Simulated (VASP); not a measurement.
# Al3Ag (Pm-3m) in VASP: notebook

Runs on Al3Ag. Level: PBEsol. Tasks: single point, relaxation of cell and atoms.

Everything below comes from runs of VASP 6.6.1. Logs are shortened: lines on timing, memory, paths and dates and some standing lists are left out, and cuts for length are marked.

## Step 1: The cell of the first run

Symmetry: Pm-3m, No. 221, cubic system. Conventional cell: a = 3.713 Å, b = 3.713 Å, c = 3.713 Å, α = 90.00°, β = 90.00°, γ = 90.00°. Ag (site symmetry m-3m) has 12 Al at 2.63 Å within 3.5 Å. Al (site symmetry 4/mmm) has 4 Ag at 2.63 Å and 8 Al at 2.63 Å within 3.5 Å.

## Step 2: Single point, PBEsol

Input file INCAR:

```
SYSTEM = Al3Ag
PREC     = Accurate       ! precision mode
ENCUT    = 500            ! plane-wave cutoff, eV
EDIFF    = 1E-6           ! SCF threshold, eV
ISMEAR   = 1              ! smearing method
SIGMA    = 0.1            ! smearing width, eV
LREAL    = .FALSE.        ! projectors in reciprocal space
LASPH    = .TRUE.         ! aspherical terms in the spheres
NELM     = 120            ! most SCF steps
ALGO     = Normal         ! electronic algorithm
ISIF     = 2              ! what is computed and relaxed
LWAVE    = .FALSE.        ! write WAVECAR
LCHARG   = .FALSE.        ! write CHGCAR
GGA      = PS             ! functional
NBANDS   = 18             ! bands
GGA_COMPAT= .FALSE.
```

Input file KPOINTS:

```
regular mesh
0
G
  6 6 6
  0 0 0
```

Input file POSCAR:

```
Al3Ag
1.0
    3.7131991644      0.0000000000      0.0000000000
    0.0000000000      3.7131991644      0.0000000000
    0.0000000000      0.0000000000      3.7131991644
Ag Al
1 3
Direct
    0.0000000000      0.0000000000      0.0000000000
    0.0000000000      0.5000000000      0.5000000000
    0.5000000000      0.0000000000      0.5000000000
    0.5000000000      0.5000000000      0.0000000000
```

Potentials or basis: VASP PAW PBE potentials, release 64 (Ag, Al).

Run with:

```bash
cat potpaw_PBE.64/Ag/POTCAR potpaw_PBE.64/Al/POTCAR > POTCAR
mpirun -np 1 vasp_std > vasp.out
```

OUTCAR:

```text
SYSTEM = Al3Ag
   PREC = Accurate
   ENCUT = 500
   EDIFF = 1E-6
   ISMEAR = 1
   LREAL = .FALSE.
   LASPH = .TRUE.
   NELM = 120
   ISIF = 2
   GGA = PS

 ion  position               nearest neighbor table
   1  0.000  0.000  0.000-   2 2.63   3 2.63   4 2.63   2 2.63   3 2.63   2 2.63   4 2.63   2 2.63
                             3 2.63   4 2.63   3 2.63   4 2.63
   2  0.000  0.500  0.500-   1 2.63   3 2.63   4 2.63   1 2.63   4 2.63   1 2.63   3 2.63   1 2.63
                             3 2.63   4 2.63   4 2.63   3 2.63
   3  0.500  0.000  0.500-   1 2.63   2 2.63   4 2.63   1 2.63   4 2.63   2 2.63   4 2.63   4 2.63
                             1 2.63   2 2.63   1 2.63   2 2.63
   4  0.500  0.500  0.000-   1 2.63   2 2.63   3 2.63   2 2.63   3 2.63   1 2.63   3 2.63   3 2.63
                             1 2.63   2 2.63   2 2.63   1 2.63

  LATTYP: Found a simple cubic cell.
 ALAT       =     3.7131991644

  Lattice vectors:

 A1 = (   3.7131991644,   0.0000000000,   0.0000000000)
 A2 = (   0.0000000000,   3.7131991644,   0.0000000000)
 A3 = (   0.0000000000,   0.0000000000,   3.7131991644)

Analysis of symmetry for initial positions (statically):
=====================================================================
 Subroutine PRICEL returns:
 Original cell was already a primitive cell.

 Routine SETGRP: Setting up the symmetry group for a
 simple cubic supercell.

 Subroutine GETGRP returns: Found 48 space group operations
 (whereof 48 operations were pure point group operations)
 out of a pool of 48 trial point group operations.

The static configuration has the point symmetry O_h .

Analysis of symmetry for dynamics (positions and initial velocities):
=====================================================================
 Subroutine PRICEL returns:
 Original cell was already a primitive cell.

 Routine SETGRP: Setting up the symmetry group for a
 simple cubic supercell.

 Subroutine GETGRP returns: Found 48 space group operations
 (whereof 48 operations were pure point group operations)
 out of a pool of 48 trial point group operations.

The dynamic configuration has the point symmetry O_h .

 Subroutine INISYM returns: Found 48 space group operations
 (whereof 48 operations are pure point group operations),
 and found     1 'primitive' translations

----------------------------------------------------------------------------------------

                                     Primitive cell

  volume of cell :      51.1970
[... 89 lines left out ...]
   LREAL  =      F    real-space projection
   EDIFFG = 0.1E-04   stopping-criterion for IOM
   NSW    =      0    number of steps for IOM
   IBRION =     -1    ionic relax: 0-MD 1-quasi-New 2-CG
   NFREE  =      0    steps in history (QN), initial steepest desc. (CG)
   ISIF   =      2    stress and relaxation
   ISYM   =      2    0-nonsym 1-usesym 2-fastsym
   POTIM  = 0.5000    time-step for ionic-motion
   TEBEG  =    0.0;   TEEND  =   0.0 temperature during run
   PSTRESS=    0.0 pullay stress
   NELECT =      20.0000    total number of electrons
   NUPDOWN=      -1.0000    fix difference up-down
   EMIN   =  10.00;   EMAX   =-10.00  energy-range for DOS
   EFERMI =   0.00;   METHOD = LEGACY
   ISMEAR =     1;   SIGMA  =   0.10  broadening in eV -4-tet -1-fermi 0-gaus
   EFERMI_NEDOS =   21; number of points for ismear=-14 and -15
   IALGO  =     38    algorithm
   IMIX   =      4    mixing-type and parameters
     AMIX     =   0.40;   BMIX     =  1.00
     AMIX_MAG =   1.60;   BMIX_MAG =  1.00
  volume/ion in A,a.u.               =      12.80        86.37
  Fermi-wavevector in a.u.,A,eV,Ry     =   1.196749  2.261529 19.486391  1.432209
  Thomas-Fermi vector in A             =   2.332682
   LORBIT       =      0    0 simple, 1 ext, 2 COOP (PROOUT), +10 PAW based schemes
   GGA     = PS    functional components
   LHFCALC =     F    Hartree Fock is set to
   AEXX    =    0.0000 exact exchange contribution
   IVDW    =     0    specifies the selected vdW correction
   LEPSILON=     F    determine dielectric tensor
   LRPA    =     F    only Hartree local field effects (RPA)
 non-spin polarized calculation
 Methfessel and Paxton  Order N= 1 SIGMA  =   0.10
  energy-cutoff  :      500.00
  volume of cell :       51.20
 maximum number of plane-waves:      1328
 NGX is ok and might be reduce to    28
   NGX = 13   NGY = 13   NGZ = 13

 number of electron      19.9999998 magnetization

 Free energy of the ion-electron system (eV)
  ---------------------------------------------------
  ext. energy  EPLUGINS =         0.00000000
  ---------------------------------------------------
  free energy    TOTEN  =       -14.01347406 eV

  energy without entropy =      -14.01243890  energy(sigma->0) =      -14.01312900

 E-fermi :  11.8098     XC(G=0): -11.9783

 val. band max:       11.7756319703   @ k =   0.1667   0.0000   0.0000
 cond. band min:      12.0003852801   @ k =   0.3333   0.0000   0.0000
 fundamental gap:      0.2247533098
 Fermi energy:        11.8098230687

 k-point     1 :       0.0000    0.0000    0.0000
  band No.  band energies     occupation
      1      -0.9913      2.00000
      2       3.9673      2.00000
      3       3.9673      2.00000
      4       5.0328      2.00000
      5       5.0328      2.00000
      6       5.0328      2.00000
[... 397 lines left out ...]
      5       5.5171      2.00000
      6       5.9678      2.00000
[... 10 lines left out ...]
     17      25.5402      0.00000
     18      25.5402      0.00000

------------------------ aborting loop because EDIFF is reached ----------------------------------------

  FORCE on cell =-STRESS in cart. coord.  units (eV):
  Direction    XX          YY          ZZ          XY          YZ          ZX
  --------------------------------------------------------------------------------------
  -------------------------------------------------------------------------------------
  Total       12.7962300     12.7962300     12.7962300     -0.0000000      0.0000000      0.0000000
  in kB      400.4496232    400.4496232    400.4496232     -0.0000000      0.0000000      0.0000000
  external PRESSURE =     400.4496232 kB  Pullay stress =       0.0000000 kB

 VOLUME and BASIS-vectors are now :
 -----------------------------------------------------------------------------
  energy-cutoff  :      500.00
  volume of cell :       51.20
      direct lattice vectors                 reciprocal lattice vectors
     3.713199164  0.000000000  0.000000000     0.269309551  0.000000000  0.000000000
     0.000000000  3.713199164  0.000000000     0.000000000  0.269309551  0.000000000
     0.000000000  0.000000000  3.713199164     0.000000000  0.000000000  0.269309551

 POSITION                                       TOTAL-FORCE (eV/Angst)
 -----------------------------------------------------------------------------------
      0.00000      0.00000      0.00000         0.000000      0.000000      0.000000
      0.00000      1.85660      1.85660         0.000000      0.000000      0.000000
      1.85660      0.00000      1.85660         0.000000      0.000000      0.000000
      1.85660      1.85660      0.00000         0.000000      0.000000      0.000000
 -----------------------------------------------------------------------------------
    total drift:                               -0.000000     -0.000000     -0.000000

  FREE ENERGIE OF THE ION-ELECTRON SYSTEM (eV)
  ---------------------------------------------------
  free  energy   TOTEN  =       -14.0134740563 eV

  energy  without entropy=      -14.0124388965  energy(sigma->0) =      -14.01312900
```

Wall time 26 s (1 thread of Intel Xeon (Emerald Rapids), shared host); peak memory 0.16 GiB.

Results:

```yaml
Free_energy: -14.0135 eV
Pressure: 40.0 GPa
Band_gap_on_the_k_mesh: zero (bands 10 and 11 overlap by 3.98 eV)
```

Caveat: the cell stands under pressure; the PAW data sets were made with another functional, which shifts forces and pressure a little.

## Step 3: Relaxation of cell and atoms, PBEsol, target pressure 60 GPa, at which the enthalpy is minimised

This run uses another cell than the first one, of 16.98 Å³/atom.

Input file INCAR:

```
SYSTEM = Al3Ag
PREC = Accurate ; ENCUT = 500
EDIFF = 1E-7 ; ISMEAR = 1
SIGMA = 0.1 ; LREAL = .FALSE.
LASPH = .TRUE. ; NELM = 120
ALGO = Normal ; ISIF = 3
LWAVE = .FALSE. ; LCHARG = .FALSE.
GGA = PS ; IBRION = 2
NSW = 80 ; EDIFFG = -0.03
PSTRESS = 600.0 ; GGA_COMPAT = .FALSE.
NELMIN = 4
```

Input file KPOINTS:

```
Automatic mesh
0
G
  6 6 6
  0 0 0
```

Input file POSCAR:

```
Al3Ag
1.0
    4.0800000000      0.0000000000      0.0000000000
    0.0000000000      4.0800000000      0.0000000000
    0.0000000000      0.0000000000      4.0800000000
Ag Al
1 3
Direct
    0.0000000000      0.0000000000      0.0000000000
    0.0000000000      0.5000000000      0.5000000000
    0.5000000000      0.0000000000      0.5000000000
    0.5000000000      0.5000000000      0.0000000000
```

Potentials or basis: VASP PAW PBE potentials, release 64 (Ag, Al).

Run with:

```bash
cat potpaw_PBE.64/Ag/POTCAR potpaw_PBE.64/Al/POTCAR > POTCAR
mpirun -np 1 vasp_std > vasp.out
```

Wall time 5.2 min (1 thread of Intel Xeon 8481C, shared host); peak memory 0.18 GiB.

It converged, with:

```yaml
Free_energy: -12.9581 eV
Relaxed_volume: 11.94 Å³/atom
Relaxed_cell: a = 3.628 Å, b = 3.628 Å, c = 3.628 Å, α = 90.00°, β = 90.00°, γ = 90.00°
Space_group_after_relaxing_to_0.1_Å: Pm-3m (No. 221)
Energy_change_on_relaxing_the_run_minimises_the_enthalpy: +616.1 meV/atom
Ionic_steps: 16
Pressure_after_relaxing: 59.9 GPa
Band_gap_on_the_k_mesh: zero (bands 10 and 11 overlap by 3.80 eV)
```

Step by step:
```csv
step,energy change (eV),largest force (eV/Å),pressure (GPa),volume (Å³)
1,0.0000,0.0000,-3.04,67.92
2,61.0124,0.0000,1182.94,21.14
3,1.1088,0.0000,33.99,52.48
4,1.6488,0.0000,44.78,50.27
5,2.5145,0.0000,60.84,47.63
6,2.3807,0.0000,58.42,47.99
7,2.3853,0.0000,58.50,47.98
8,2.3992,0.0000,58.76,47.94
9,2.3994,0.0000,58.76,47.94
10,2.3999,0.0000,58.77,47.94
11,2.4009,0.0000,58.78,47.94
12,2.4029,0.0000,58.82,47.93
13,2.4070,0.0000,58.90,47.92
14,2.4152,0.0000,59.05,47.90
15,2.4315,0.0000,59.34,47.85
16,2.4645,0.0000,59.94,47.76
```

Final structure:
```yaml
crystal:
  lattice:
    - [3.62829, 0.00000, 0.00000]
    - [0.00000, 3.62829, 0.00000]
    - [0.00000, 0.00000, 3.62829]
  atoms:
    - { symbol: Ag, position: [0.00000, 0.00000, 0.00000] }
    - { symbol: Al, position: [0.00000, 0.50000, 0.50000] }
    - { symbol: Al, position: [0.50000, 0.00000, 0.50000] }
    - { symbol: Al, position: [0.50000, 0.50000, 0.00000] }
```

Levels at points of the mesh, in eV from the Fermi level:
| k point | band 6 | band 7 | band 8 | band 9 | band 10 | band 11 | band 12 | band 13 | band 14 |
| --- | --- | --- | --- | --- | --- | --- | --- | --- | --- |
| (0.00, 0.00, 0.00) | -7.12 | -3.12 | -3.12 | -3.12 | -0.89 | 1.84 | 1.84 | 6.77 | 6.77 |
| (0.50, 0.00, 0.00) | -7.05 | -6.37 | -0.10 | -0.10 | 0.09 | 0.78 | 0.78 | 2.71 | 3.58 |
| (0.50, 0.50, 0.00) | -7.53 | -6.58 | -5.40 | -4.85 | 0.95 | 3.78 | 3.83 | 3.83 | 4.13 |
| (0.50, 0.50, 0.50) | -6.12 | -5.14 | -5.14 | -5.14 | -2.77 | -1.65 | -1.65 | -1.65 | 12.69 |

Caveat: the cell is relaxed towards a set pressure, so the run minimises the enthalpy, not the energy; the volume moved by over 15 % at a fixed basis, so the end points are rough; the PAW data sets were made with another functional, which shifts forces and pressure a little.

## Step 4: Relaxation of cell and atoms, PBEsol, target pressure 40 GPa, at which the enthalpy is minimised

This run uses another cell than the first one, of 16.98 Å³/atom.

Input file INCAR:

```
ALGO = Normal
EDIFF = 1E-7
EDIFFG = -0.03
ENCUT = 500
GGA = PS
GGA_COMPAT = F
IBRION = 2
ISIF = 3
ISMEAR = 1
LASPH = T
LCHARG = F
LREAL = F
LWAVE = F
NELM = 120
NELMIN = 4
NSW = 80
PREC = Accurate
PSTRESS = 400.0
SIGMA = 0.1
```

Input file KPOINTS:

```
k-points
0
Gamma
  6 6 6
```

POSCAR is that of step 3.

Run with:

```bash
cat potpaw_PBE.64/Ag/POTCAR potpaw_PBE.64/Al/POTCAR > POTCAR
mpirun -np 1 vasp_std > vasp.out
```

Wall time 51 s (1 thread of Intel Xeon 8481C, shared host); peak memory 0.19 GiB.

It converged, with:

```yaml
Free_energy: -14.0178 eV
Relaxed_volume: 12.80 Å³/atom
Relaxed_cell: a = 3.713 Å, b = 3.713 Å, c = 3.713 Å, α = 90.00°, β = 90.00°, γ = 90.00°
Space_group_after_relaxing_to_0.1_Å: Pm-3m (No. 221)
Energy_change_on_relaxing_the_run_minimises_the_enthalpy: +351.2 meV/atom
Ionic_steps: 5
Pressure_after_relaxing: 40.0 GPa
Band_gap_on_the_k_mesh: zero (bands 10 and 11 overlap by 3.98 eV)
```

The path:
| step | energy change (eV) | largest force (eV/Å) | pressure (GPa) | volume (Å³) |
| --- | --- | --- | --- | --- |
| 1 | 0.0000 | 0.0000 | -3.04 | 67.92 |
| 2 | 17.1760 | 0.0000 | 308.22 | 32.22 |
| 3 | 0.9546 | 0.0000 | 30.73 | 53.25 |
| 4 | 1.2309 | 0.0000 | 36.54 | 51.93 |
| 5 | 1.4048 | 0.0000 | 40.02 | 51.20 |

Final structure:
```yaml
crystal:
  lattice:
    - [3.71322, 0.00000, 0.00000]
    - [0.00000, 3.71322, 0.00000]
    - [0.00000, 0.00000, 3.71322]
  atoms:
    - { symbol: Ag, position: [0.00000, 0.00000, 0.00000] }
    - { symbol: Al, position: [0.00000, 0.50000, 0.50000] }
    - { symbol: Al, position: [0.50000, 0.00000, 0.50000] }
    - { symbol: Al, position: [0.50000, 0.50000, 0.00000] }
```

Levels at points of the mesh, in eV from the Fermi level:
```
           k point  band 6  band 7  band 8  band 9  band 10  band 11  band 12  band 13  band 14
(0.00, 0.00, 0.00)   -6.78   -3.00   -3.00   -3.00    -0.76     1.49     1.49     6.42     6.42
(0.50, 0.00, 0.00)   -6.71   -6.11   -0.07   -0.07     0.22     0.64     0.64     2.27     3.33
(0.50, 0.50, 0.00)   -7.15   -6.30   -5.21   -4.72     0.95     3.67     3.67     3.69     3.84
(0.50, 0.50, 0.50)   -5.84   -4.88   -4.88   -4.88    -2.65    -1.83    -1.83    -1.83    12.36
```

Caveat: the cell is relaxed towards a set pressure, so the run minimises the enthalpy, not the energy; the volume moved by over 15 % at a fixed basis, so the end points are rough; the PAW data sets were made with another functional, which shifts forces and pressure a little.

## Step 5: The runs side by side

```csv
task,cell,gap on the mesh (eV),pressure (GPa)
single point,"a = 3.713 Å, 4 atoms",none,40.0
relaxation of cell and atoms,"relaxed to 60 GPa from a = 4.080 Å, 4 atoms",none,59.9
relaxation of cell and atoms,"relaxed to 40 GPa from a = 4.080 Å, 4 atoms",none,40.0
```

Alike in all rows: level PBEsol; potentials or basis VASP PAW PBE potentials, release 64 (Ag, Al); no spin polarisation; k mesh 6 × 6 × 6; cutoff (eV) 500; smearing methfessel-paxton 0.1 eV.

Caveats: the PAW data sets were made with another functional, which shifts forces and pressure a little; the cell is relaxed towards a set pressure, so the run minimises the enthalpy, not the energy (at least some runs); the volume moved by over 15 % at a fixed basis, so the end points are rough (at least some runs); the cell stands under pressure (at least some runs).

Total energies depend on the potentials used, so only differences within one code and one set of settings carry meaning.

The gap in the log of VASP goes by the Fermi energy; the results here count the filled bands.